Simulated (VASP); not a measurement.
AlPF2, 4 atoms in the cell. The cell holds a slab with vacuum, 4 atoms: a = 3.973 Å, b = 3.973 Å, c = 32.000 Å, α = 90.00°, β = 90.00°, γ = 120.00°. The cell was built by a generator and needn't be a form met in nature.

- Program: VASP 6.6.1
- Task: single point
- Functional: PBE
- Dispersion: D3(BJ)
- Potentials or basis: VASP PAW PBE potentials, release 64 (Al, P, F)
- Cutoff: 520 eV
- k mesh: 9 × 9 × 1
- Occupations: gaussian, width 0.02 eV
- Spin: no spin polarisation
- Dipole correction: yes
- Further INCAR settings: ALGO = Normal; EDIFF = 1e-06; NBANDS = 19

Potentials or basis: VASP PAW PBE potentials, release 64 (Al, P, F).

Run with:

```bash
$ cat potpaw_PBE.64/Al/POTCAR potpaw_PBE.64/P/POTCAR potpaw_PBE.64/F/POTCAR > POTCAR
$ mpirun -np 1 vasp_std > vasp.out
```

Hardware: 1 thread of Intel(R) Xeon(R) Platinum 8488C (Sapphire Rapids), on a shared host.

Task: Estimate the wall time of this run.

Result: It took 4.4 min on 1 thread of Intel(R) Xeon(R) Platinum 8488C (Sapphire Rapids), on a shared host, peak memory 0.57 GiB. Counts: scf iterations 23, k points 12.
